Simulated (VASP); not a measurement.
Calculation: PBEsol GGA, VASP's PBE PAW potentials (set 64) (plane waves; VASP 6.6.1).

The input files of a VASP run:

POSCAR:
```
Tb
1
    1.7800237029    -3.0830910536    -0.0000000000
    1.7800237029     3.0830910536    -0.0000000000
   -0.0000000000    -0.0000000000     5.5651245480
Tb
2
Direct
  0.3333330000   0.6666670000   0.2500000000
  0.6666670000   0.3333330000   0.7500000000
```

KPOINTS:
```
Automatic mesh
0
G
 11 11 6
```

### INCAR
```
ALGO = Normal
EDIFF = 1E-6
EDIFFG = -0.01
ENCUT = 400
GGA = PS
IBRION = 2
ISIF = 3
ISMEAR = 1
LASPH = .True.
LCHARG = .False.
LMAXMIX = 6
LREAL = .False.
LWAVE = .False.
NELM = 100
NSW = 60
PREC = Accurate
SIGMA = 0.1
SYSTEM = Tb
```

POTCAR, in this order: Tb_3 (PBE.64 set). Program: vasp_std.

The resulting files:

### OSZICAR
```
       N       E                     dE             d eps       ncg     rms          rms(c)
DAV:   1     0.356665979201E+02    0.35667E+02   -0.78854E+03  1672   0.102E+03
DAV:   2    -0.832585370620E+01   -0.43992E+02   -0.42765E+02  1874   0.225E+02
DAV:   3    -0.995486091128E+01   -0.16290E+01   -0.14412E+01  2183   0.270E+01
DAV:   4    -0.998554272257E+01   -0.30682E-01   -0.30345E-01  1895   0.388E+00
DAV:   5    -0.998641013246E+01   -0.86741E-03   -0.86627E-03  2261   0.500E-01    0.243E+01
DAV:   6    -0.998126549039E+01    0.51446E-02   -0.24077E-02  1886   0.127E+00    0.145E+01
DAV:   7    -0.998738914546E+01   -0.61237E-02   -0.42834E-02  1937   0.170E+00    0.230E-01
DAV:   8    -0.998696535083E+01    0.42379E-03   -0.24590E-03  1909   0.405E-01    0.597E-02
DAV:   9    -0.998695927825E+01    0.60726E-05   -0.22432E-04  2039   0.119E-01    0.310E-02
DAV:  10    -0.998695477167E+01    0.45066E-05   -0.28421E-05  1889   0.400E-02    0.326E-02
DAV:  11    -0.998695473765E+01    0.34021E-07   -0.32842E-06  1854   0.141E-02
   1 F= -.99869547E+01 E0= -.99869571E+01  d E =-.998695E+01
```

### OUTCAR
```
------------------------ aborting loop because EDIFF is reached ----------------------------------------
  FORCE on cell =-STRESS in cart. coord.  units (eV):
  Direction    XX          YY          ZZ          XY          YZ          ZX
  --------------------------------------------------------------------------------------
  Total       -0.0109589     -0.0109589     -0.0073169      0.0000000     -0.0000000      0.0000000
  in kB       -0.2874490     -0.2874489     -0.1919203      0.0000000     -0.0000000      0.0000000
  external PRESSURE =      -0.2556061 kB  Pullay stress =       0.0000000 kB
  volume of cell :       61.08
      direct lattice vectors                 reciprocal lattice vectors
     1.780023703 -3.083091054  0.000000000     0.280895136 -0.162174905  0.000000000
     1.780023703  3.083091054  0.000000000     0.280895136  0.162174905  0.000000000
     0.000000000  0.000000000  5.565124548     0.000000000  0.000000000  0.179690498
 POSITION                                       TOTAL-FORCE (eV/Angst)
 -----------------------------------------------------------------------------------
      1.78002      1.02770      1.39128         0.000000     -0.000000      0.000000
      1.78002     -1.02770      4.17384        -0.000000      0.000000      0.000000
 -----------------------------------------------------------------------------------
    total drift:                                0.000003      0.000105     -0.000011
  FREE ENERGIE OF THE ION-ELECTRON SYSTEM (eV)
  ---------------------------------------------------
  free  energy   TOTEN  =        -9.9869547377 eV

  energy  without entropy=       -9.9869617661  energy(sigma->0) =       -9.98695708

 reached required accuracy - stopping structural energy minimisation
```
(Selected blocks of OUTCAR.)

File OUTCAR:
```
 val. band max:        3.3246684799   @ k =   0.4545  -0.0000   0.1667

 cond. band min:       3.3879726587   @ k =   0.3636  -0.0000   0.5000


 Fermi energy:         3.3861926954

 k-point     1 :       0.0000    0.0000    0.0000
  band No.  band energies     occupation
      1     -19.5587      2.00000
      2     -18.8295      2.00000
      3     -18.8295      2.00000
      4     -18.6899      2.00000
      5     -18.6899      2.00000
      6     -18.6288      2.00000
      7      -1.6793      2.00000
      8       1.1117      2.00000
      9       4.9974     -0.00000
     10       5.1014     -0.00000
     11       5.1014     -0.00000
     12       5.5098      0.00000
     13       5.8536      0.00000

 k-point     2 :       0.0909   -0.0000    0.0000
  band No.  band energies     occupation
      1     -19.5363      2.00000
      2     -18.8760      2.00000
      3     -18.8453      2.00000
      4     -18.7394      2.00000
      5     -18.6956      2.00000
      6     -18.6397      2.00000
      7      -1.4685      2.00000
      8       1.3125      2.00000
      9       4.6320     -0.00000
     10       4.6816     -0.00000
     11       5.3019     -0.00000
     12       5.6145      0.00000
     13       5.8682      0.00000

 k-point     3 :       0.1818    0.0000    0.0000
  band No.  band energies     occupation
      1     -19.4726      2.00000
      2     -19.0008      2.00000
      3     -18.8861      2.00000
      4     -18.8672      2.00000
      5     -18.7122      2.00000
      6     -18.6725      2.00000
      7      -0.8792      2.00000
      8       1.8195      2.00000
      9       3.9531     -0.00000
     10       3.9788     -0.00000
     11       5.1368     -0.00000
     12       5.7160      0.00000
     13       5.7218      0.00000

 k-point     4 :       0.2727   -0.0000    0.0000
  band No.  band energies     occupation
      1     -19.3780      2.00000
      2     -19.1640      2.00000
      3     -19.0248      2.00000
...
```

The 4f electrons are frozen in the core of the lanthanide potential, so 4f levels and their magnetism are missing. Tb is a metal, and the band maximum and minimum printed in OUTCAR don't bound a gap.

The crystal is elemental Tb in the hcp structure. It was relaxed first. The start is the result of an earlier pass.
